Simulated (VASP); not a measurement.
# BeB2 (P-3m1) in VASP: further runs

Runs on BeB2. Level: PBEsol. Tasks: single point.

Program: VASP 6.6.1. These are calculated values, not measurements. Logs are shortened: lines on timing, memory, paths and dates and some standing lists are left out, and cuts for length are marked.

**1. The cell of the first run**

Symmetry: P-3m1, No. 164, trigonal system. The conventional cell has a = 2.324 Å, b = 2.324 Å, c = 4.450 Å, α = 90.00°, β = 90.00°, γ = 120.00°. Be (site symmetry -3m) has 6 B at 2.09 Å and 6 Be at 2.32 Å within 2.8 Å. B (site symmetry 3m) has 9 B at 1.83 to 2.32 Å and 3 Be at 2.09 Å within 2.4 Å.

**2. Single point, PBEsol**

The input, INCAR:

```
SYSTEM = BeB2
PREC     = Accurate       ! precision mode
ENCUT    = 520            ! plane-wave cutoff, eV
EDIFF    = 1E-7           ! SCF threshold, eV
ISMEAR   = -1             ! smearing method
SIGMA    = 0.1            ! smearing width, eV
LREAL    = .False.        ! projectors in reciprocal space
LASPH    = .True.         ! aspherical terms in the spheres
NELM     = 60             ! most SCF steps
ALGO     = Normal         ! electronic algorithm
ISIF     = 2              ! what is computed and relaxed
LWAVE    = .False.        ! write WAVECAR
LCHARG   = .True.         ! write CHGCAR
GGA      = PS             ! functional
LELF     = .True.         ! ELF
LVHAR    = .True.       
NBANDS   = 11             ! bands
```

The input, KPOINTS:

```
Automatic mesh
0
Gamma
  19 19 10
  0 0 0
```

The input, POSCAR:

```
BeB2
1.0
    2.3238210461      0.0000000000      0.0000000000
   -1.1619105231      2.0124880598      0.0000000000
    0.0000000000      0.0000000000      4.4504180066
Be B
1 2
Direct
    0.0000000000      0.0000000000      0.0000000000
    0.3333333333      0.6666666667      0.3594266233
    0.6666666667      0.3333333333      0.6405733767
```

Potentials or basis: VASP PAW PBE potentials, release 64 (Be, B).

The run is started by

```
$ cat potpaw_PBE.64/Be/POTCAR potpaw_PBE.64/B/POTCAR > POTCAR
$ mpirun -np 1 vasp_std > vasp.out
```

OUTCAR:

```text
SYSTEM = BeB2
   PREC = Accurate
   ENCUT = 520
   EDIFF = 1E-7
   ISMEAR = -1
   LREAL = .False.
   LASPH = .True.
   NELM = 60
   ISIF = 2
   GGA = PS

 ion  position               nearest neighbor table
   1  0.000  0.000  0.000-   2 2.09   3 2.09   3 2.09   2 2.09   3 2.09   2 2.09
   2  0.333  0.667  0.359-   3 1.83   3 1.83   3 1.83   1 2.09   1 2.09   1 2.09
   3  0.667  0.333  0.641-   2 1.83   2 1.83   2 1.83   1 2.09   1 2.09   1 2.09

  LATTYP: Found a hexagonal cell.
 ALAT       =     2.3238210461
 C/A-ratio  =     1.9151294004

  Lattice vectors:

 A1 = (   2.3238210461,   0.0000000000,   0.0000000000)
 A2 = (  -1.1619105231,   2.0124880598,   0.0000000000)
 A3 = (   0.0000000000,   0.0000000000,   4.4504180066)

Analysis of symmetry for initial positions (statically):
=====================================================================
 Subroutine PRICEL returns:
 Original cell was already a primitive cell.

 Routine SETGRP: Setting up the symmetry group for a
 hexagonal supercell.

 Subroutine GETGRP returns: Found 12 space group operations
 (whereof 12 operations were pure point group operations)
 out of a pool of 24 trial point group operations.

The static configuration has the point symmetry D_3d.

Analysis of symmetry for dynamics (positions and initial velocities):
=====================================================================
 Subroutine PRICEL returns:
 Original cell was already a primitive cell.

 Routine SETGRP: Setting up the symmetry group for a
 hexagonal supercell.

 Subroutine GETGRP returns: Found 12 space group operations
 (whereof 12 operations were pure point group operations)
 out of a pool of 24 trial point group operations.

The dynamic configuration has the point symmetry D_3d.

 Subroutine INISYM returns: Found 12 space group operations
 (whereof 12 operations are pure point group operations),
 and found     1 'primitive' translations

----------------------------------------------------------------------------------------

                                     Primitive cell

  volume of cell :      20.8131

  direct lattice vectors                    reciprocal lattice vectors
     2.323821046  0.000000000  0.000000000     0.430325735  0.248448679  0.000000000
    -1.161910523  2.012488060  0.000000000     0.000000000  0.496897358  0.000000000
     0.000000000  0.000000000  4.450418007     0.000000000  0.000000000  0.224697994

  length of vectors
     2.323821046  2.323821046  4.450418007     0.496897358  0.496897358  0.224697994

  position of ions in fractional coordinates (direct lattice)
     0.000000000  0.000000000  0.000000000
     0.333333333  0.666666667  0.359426623
     0.666666667  0.333333333  0.640573377

  ion indices of the primitive-cell ions
   primitive index   ion index
                 1           1
                 2           2
                 3           3

----------------------------------------------------------------------------------------

 KPOINTS: Automatic mesh

Automatic generation of k-mesh.
 Grid dimensions read from file:
 generate k-points for:   19   19   10

 Generating k-lattice:

  Cartesian coordinates                     Fractional coordinates (reciprocal lattice)
     0.022648723  0.013076246  0.000000000     0.052631579  0.000000000  0.000000000
     0.000000000  0.026152493  0.000000000     0.000000000  0.052631579  0.000000000
     0.000000000  0.000000000  0.022469799     0.000000000  0.000000000  0.100000000

  Length of vectors
     0.026152493  0.026152493  0.022469799

  Shift w.r.t. Gamma in fractional coordinates (k-lattice)
     0.000000000  0.000000000  0.000000000

 Subroutine IBZKPT returns following result:
 ===========================================

 Found    360 irreducible k-points:

 Following reciprocal coordinates:
            Coordinates               Weight
  0.000000  0.000000  0.000000      1.000000
  0.052632  0.000000  0.000000      6.000000
  0.105263  0.000000  0.000000      6.000000
  0.157895 -0.000000  0.000000      6.000000
  0.210526  0.000000  0.000000      6.000000
  0.263158 -0.000000  0.000000      6.000000
[... 16 lines left out ...]
  0.263158  0.105263  0.000000     12.000000
  0.315789  0.105263  0.000000     12.000000
 [... further k-points ...]
   k-points           NKPTS =    360   k-points in BZ     NKDIM =    360   number of bands    NBANDS=     11
   number of dos      NEDOS =    301   number of ions     NIONS =      3
   total plane-waves  NPLWV =  11664
   dimension x,y,z NGX =    18 NGY =   18 NGZ =   36
   dimension x,y,z NGXF=    36 NGYF=   36 NGZF=   72
   ions per type =               1   2
   NGX,Y,Z   is equivalent  to a cutoff of  12.88, 12.88, 13.45 a.u.
   NGXF,Y,Z  is equivalent  to a cutoff of  25.75, 25.75, 26.90 a.u.
 SYSTEM =  BeB2
   PREC   = accura    normal or accurate (medium, high low for compatibility)
   ISTART =      0    job   : 0-new  1-cont  2-samecut
   ICHARG =      2    charge: 1-file 2-atom 10-const
   ISPIN  =      1    spin polarized calculation?
   LNONCOLLINEAR =      F non collinear calculations
   LSORBIT =      F    spin-orbit coupling
   LASPH  =      T    aspherical Exc in radial PAW
   ENCUT  =  520.0 eV  38.22 Ry    6.18 a.u.   4.32  4.32  8.27*2*pi/ulx,y,z
   NELM   =     60;   NELMIN=  2; NELMDL= -5     # of ELM steps
   EDIFF  = 0.1E-06   stopping-criterion for ELM
   LREAL  =      F    real-space projection
   EDIFFG = 0.1E-05   stopping-criterion for IOM
   NSW    =      0    number of steps for IOM
   IBRION =     -1    ionic relax: 0-MD 1-quasi-New 2-CG
   NFREE  =      0    steps in history (QN), initial steepest desc. (CG)
   ISIF   =      2    stress and relaxation
   ISYM   =      2    0-nonsym 1-usesym 2-fastsym
   POTIM  = 0.5000    time-step for ionic-motion
   TEBEG  =    0.0;   TEEND  =   0.0 temperature during run
   PSTRESS=    0.0 pullay stress
   NELECT =       8.0000    total number of electrons
   NUPDOWN=      -1.0000    fix difference up-down
   EMIN   =  10.00;   EMAX   =-10.00  energy-range for DOS
   EFERMI =   0.00;   METHOD = LEGACY
   ISMEAR =    -1;   SIGMA  =   0.10  broadening in eV -4-tet -1-fermi 0-gaus
   EFERMI_NEDOS =   21; number of points for ismear=-14 and -15
   IALGO  =     38    algorithm
   IMIX   =      4    mixing-type and parameters
     AMIX     =   0.40;   BMIX     =  1.00
     AMIX_MAG =   1.60;   BMIX_MAG =  1.00
  volume/ion in A,a.u.               =       6.94        46.82
  Fermi-wavevector in a.u.,A,eV,Ry     =   1.190308  2.249355 19.277174  1.416832
  Thomas-Fermi vector in A             =   2.326395
   LORBIT       =      0    0 simple, 1 ext, 2 COOP (PROOUT), +10 PAW based schemes
   GGA     = PS    functional components
   LHFCALC =     F    Hartree Fock is set to
   AEXX    =    0.0000 exact exchange contribution
   IVDW    =     0    specifies the selected vdW correction
   LEPSILON=     F    determine dielectric tensor
   LRPA    =     F    only Hartree local field effects (RPA)
 non-spin polarized calculation
  energy-cutoff  :      520.00
  volume of cell :       20.81
 maximum number of plane-waves:       587
 NGX is ok and might be reduce to    18
   NGX =  9   NGY =  9   NGZ = 17

 number of electron       8.0000000 magnetization

 Free energy of the ion-electron system (eV)
  ---------------------------------------------------
  ext. energy  EPLUGINS =         0.00000000
  ---------------------------------------------------
  free energy    TOTEN  =       -15.98004930 eV

  energy without entropy =      -15.96139224  energy(sigma->0) =      -15.97072077

 E-fermi :   7.7661     XC(G=0): -11.8431

 val. band max:        7.7474280413   @ k =   0.2105   0.1579   0.4000
 cond. band min:       7.7703872851   @ k =   0.3158   0.1579   0.4000
 fundamental gap:      0.0229592438
 Fermi energy:         7.7660760899

 k-point     1 :       0.0000    0.0000    0.0000
  band No.  band energies     occupation
      1      -8.0918      2.00000
      2      -1.6271      2.00000
      3      -0.3724      2.00000
      4      15.6655      0.00000
      5      15.6655      0.00000
      6      16.9944      0.00000
      7      18.8749      0.00000
      8      18.8749      0.00000
      9      19.8202      0.00000
     10      24.8966      0.00000
     11      24.8966      0.00000

 k-point     2 :       0.0526    0.0000    0.0000
  band No.  band energies     occupation
      1      -8.0103      2.00000
      2      -1.5431      2.00000
      3      -0.2978      2.00000
      4      15.1017      0.00000
      5      15.3520      0.00000
      6      16.9797      0.00000
      7      18.8757      0.00000
      8      19.0228      0.00000
      9      19.9509      0.00000
     10      24.4955      0.00000
     11      24.6663      0.00000

 k-point     3 :       0.1053    0.0000    0.0000
  band No.  band energies     occupation
      1      -7.7658      2.00000
      2      -1.2919      2.00000
      3      -0.0747      2.00000
      4      13.6892      0.00000
      5      14.6245      0.00000
      6      17.0133      0.00000
      7      18.6531      0.00000
      8      19.2510      0.00000
      9      20.2583      0.00000
     10      23.0551      0.00000
     11      24.0726      0.00000

 k-point     4 :       0.1579   -0.0000    0.0000
  band No.  band energies     occupation
      1      -7.3582      2.00000
      2      -0.8762      2.00000
      3       0.2939      2.00000
      4      11.8546      0.00000
      5      13.7661      0.00000
      6      17.1011      0.00000
      7      17.9716      0.00000
      8      19.3076      0.00000
      9      20.6007      0.00000
     10      21.1502      0.00000
     11      23.3013      0.00000
[... 239 lines left out ...]
 k-point    22 :       0.2105    0.1053    0.0000
  band No.  band energies     occupation
      1      -5.8099      2.00000
      2       0.6579      2.00000
      3       1.6534      2.00000
      4       8.0039      0.16972
      5      10.4263      0.00000
      6      14.9790      0.00000
      7      16.7366      0.00000
      8      17.3807      0.00000
      9      18.4336      0.00000
     10      20.8158      0.00000
     11      21.6562      0.00000

 k-point    23 :       0.2632    0.1053    0.0000
  band No.  band energies     occupation
      1      -4.9154      2.00000
      2       1.4726      2.00000
      3       2.3859      2.00000
      4       6.1156      2.00000
      5       9.7925      0.00000
      6      13.0128      0.00000
      7      15.1146      0.00000
      8      16.9641      0.00000
      9      18.6309      0.00000
     10      20.3107      0.00000
     11      22.1554      0.00000

 k-point    24 :       0.3158    0.1053    0.0000
  band No.  band energies     occupation
      1      -3.8616      2.00000
      2       2.1675      2.00000
      3       3.0923      2.00000
      4       4.6591      2.00000
      5       9.2908      0.00000
      6      11.0924      0.00000
      7      13.5576      0.00000
      8      16.6099      0.00000
      9      18.8192      0.00000
     10      20.1009      0.00000
     11      22.6008      0.00000

 [... further k-points ...]
[... 5 lines left out ...]
  --------------------------------------------------------------------------------------
  -------------------------------------------------------------------------------------
  Total        0.0398145      0.0398145      0.0665582     -0.0000000      0.0000000     -0.0000000
  in kB        3.0648889      3.0648889      5.1236033     -0.0000000      0.0000000     -0.0000000
  external PRESSURE =       3.7511271 kB  Pullay stress =       0.0000000 kB

 VOLUME and BASIS-vectors are now :
 -----------------------------------------------------------------------------
  energy-cutoff  :      520.00
  volume of cell :       20.81
      direct lattice vectors                 reciprocal lattice vectors
     2.323821046  0.000000000  0.000000000     0.430325735  0.248448679  0.000000000
    -1.161910523  2.012488060  0.000000000     0.000000000  0.496897358  0.000000000
     0.000000000  0.000000000  4.450418007     0.000000000  0.000000000  0.224697994

 POSITION                                       TOTAL-FORCE (eV/Angst)
 -----------------------------------------------------------------------------------
      0.00000      0.00000      0.00000         0.000000      0.000000      0.000000
     -0.00000      1.34166      1.59960         0.000000      0.000000     -0.010040
      1.16191      0.67083      2.85082        -0.000000      0.000000      0.010040
 -----------------------------------------------------------------------------------
    total drift:                                0.000000     -0.000000      0.000000

  FREE ENERGIE OF THE ION-ELECTRON SYSTEM (eV)
  ---------------------------------------------------
  free  energy   TOTEN  =       -15.9800492963 eV

  energy  without entropy=      -15.9613922410  energy(sigma->0) =      -15.97072077
```

Wall time 36 s (1 thread of Intel Xeon Platinum 8488C (Sapphire Rapids), shared host); peak memory 0.19 GiB.

What came out:

```
Free energy            : -15.9800 eV
Pressure               : 0.4 GPa
Largest force          : 0.010 eV/Å
Band gap on the k mesh : zero (band 4 reaches 15.67 eV, above the bottom of band 5 at 5.37 eV)
```

Forces on the atoms (eV/Å):
```
Be   0.000  0.000  0.000
B    0.000  0.000 -0.010
B    0.000  0.000  0.010
```

Levels at points of the mesh, in eV from the Fermi level:
```csv
k point,band 2,band 3,band 4,band 5,band 6,band 7
"(0.00, 0.00, 0.00)",-9.39,-8.14,7.90,7.90,9.23,11.11
"(0.00, 0.00, 0.50)",-11.89,-4.07,3.01,7.93,7.93,11.38
```

Caveat: the PAW data sets were made with another functional, which shifts forces and pressure a little.

**3. Single point, PBEsol**

This run uses another cell than the first one, of 6.91 Å³/atom, 0.996 times its volume.

The input, INCAR:

```
SYSTEM = BeB2
  PREC = Accurate
  ENCUT = 520
  EDIFF = 1E-7
  ISMEAR = -1
  SIGMA = 0.1
  LREAL = .False.
  LASPH = .True.
  NELM = 100
  ALGO = Normal
  ISIF = 2
  LWAVE = .False.
  LCHARG = .False.
  GGA = PS
  NBANDS = 11
```

The input, KPOINTS:

```
regular mesh
0
Gamma
  21 21 10
  0 0 0
```

The input, POSCAR:

```
BeB2
1.0
    2.3163564829      0.0000000000      0.0000000000
   -1.1581782415      2.0060235584      0.0000000000
    0.0000000000      0.0000000000      4.4611276187
Be B
1 2
Direct
    0.0000000000      0.0000000000      0.0000000000
    0.3333333333      0.6666666667      0.3580083731
    0.6666666667      0.3333333333      0.6419916269
```

Potentials or basis: VASP PAW PBE potentials, release 64 (Be, B).

The run is started by

```
$ cat potpaw_PBE.64/Be/POTCAR potpaw_PBE.64/B/POTCAR > POTCAR
$ mpirun -np 1 vasp_std > vasp.out
```

It took 41 s on 1 thread of Intel Xeon Platinum 8488C (Sapphire Rapids), shared host; peak memory 0.2 GiB.

Results (log left out):

- Free energy: -15.9814 eV
- Pressure: 0.4 GPa
- Largest force: 0.009 eV/Å
- Band gap on the k mesh: zero (band 4 reaches 15.86 eV, above the bottom of band 5 at 5.05 eV)

Forces in eV/Å, atoms in the order of the input:
```
Be   0.000  0.000  0.000
B    0.000  0.000 -0.009
B    0.000  0.000  0.009
```

Stress tensor (GPa, compression positive):
```
0.30 0.00 0.00
0.00 0.30 0.00
0.00 0.00 0.51
```

Levels at points of the mesh, in eV from the Fermi level:
```csv
k point,band 1,band 2,band 3,band 4,band 5,band 6,band 7,band 8,band 9
"(0.00, 0.00, 0.00)",-15.97,-9.55,-8.30,7.97,7.97,9.08,11.10,11.10,11.76
"(0.00, 0.00, 0.50)",-15.60,-12.03,-4.26,2.84,8.00,8.00,11.36,11.36,16.24
```

Caveat: the PAW data sets were made with another functional, which shifts forces and pressure a little.

**4. Single point, PBEsol**

This run uses another cell than the first one, of 7.05 Å³/atom, 1.016 times its volume.

The input, INCAR:

```
ALGO = Normal
EDIFF = 1E-7
ENCUT = 520
GGA = PS
ISIF = 2
ISMEAR = -1
LASPH = T
LCHARG = F
LREAL = F
LWAVE = F
NBANDS = 11
NELM = 60
PREC = Accurate
SIGMA = 0.1
```

The input, KPOINTS:

```
k-points
0
Gamma
  21 21 10
```

The input, POSCAR:

```
BeB2
1.0
    2.3316970392      0.0000000000      0.0000000000
   -1.1658485196      2.0193088698      0.0000000000
    0.0000000000      0.0000000000      4.4906723712
Be B
1 2
Direct
    0.0000000000      0.0000000000      0.0000000000
    0.3333333333      0.6666666667      0.3580083731
    0.6666666667      0.3333333333      0.6419916269
```

The run is started by

```
$ cat potpaw_PBE.64/Be/POTCAR potpaw_PBE.64/B/POTCAR > POTCAR
$ mpirun -np 1 vasp_std > vasp.out
```

It took 42 s on 1 thread of Intel Xeon Platinum 8488C (Sapphire Rapids), shared host; peak memory 0.21 GiB.

Results (log left out):

* Free energy: -15.9777 eV
* Pressure: -3.4 GPa
* Largest force: 0.086 eV/Å
* Band gap on the k mesh: zero (band 4 reaches 15.53 eV, above the bottom of band 5 at 4.87 eV)

Forces in eV/Å, atoms in the order of the input:
```
Be   0.000  0.000  0.000
B    0.000  0.000  0.086
B    0.000  0.000 -0.086
```

Stress tensor (GPa, compression positive):
```
-2.85  0.00  0.00
 0.00 -2.85  0.00
 0.00  0.00 -4.36
```

Levels at points of the mesh, in eV from the Fermi level:
```csv
k point,band 2,band 3,band 4,band 5,band 6,band 7
"(0.00, 0.00, 0.00)",-9.43,-8.20,7.84,7.84,8.92,10.92
"(0.00, 0.00, 0.50)",-11.89,-4.19,2.77,7.86,7.86,11.18
```

Caveat: the PAW data sets were made with another functional, which shifts forces and pressure a little.

**5. Summary**

```tsv
cell	k mesh	gap on the mesh (eV)	pressure (GPa)	largest force (eV/Å)
a = 2.324, b = 2.324, c = 4.450 Å, angles 90.0, 90.0, 120.0°, 3 atoms	19 × 19 × 10	none	0.4	0.01
a = 2.316, b = 2.316, c = 4.461 Å, angles 90.0, 90.0, 120.0°, 3 atoms	21 × 21 × 10	none	0.4	0.01
a = 2.332, b = 2.332, c = 4.491 Å, angles 90.0, 90.0, 120.0°, 3 atoms	21 × 21 × 10	none	-3.4	0.09
```

Alike in all rows: task single point; level PBEsol; potentials or basis VASP PAW PBE potentials, release 64 (Be, B); no spin polarisation; cutoff (eV) 520; smearing fermi-dirac 0.1 eV.

Caveats: the PAW data sets were made with another functional, which shifts forces and pressure a little.

Absolute energies hang on the potentials; compare differences alone.
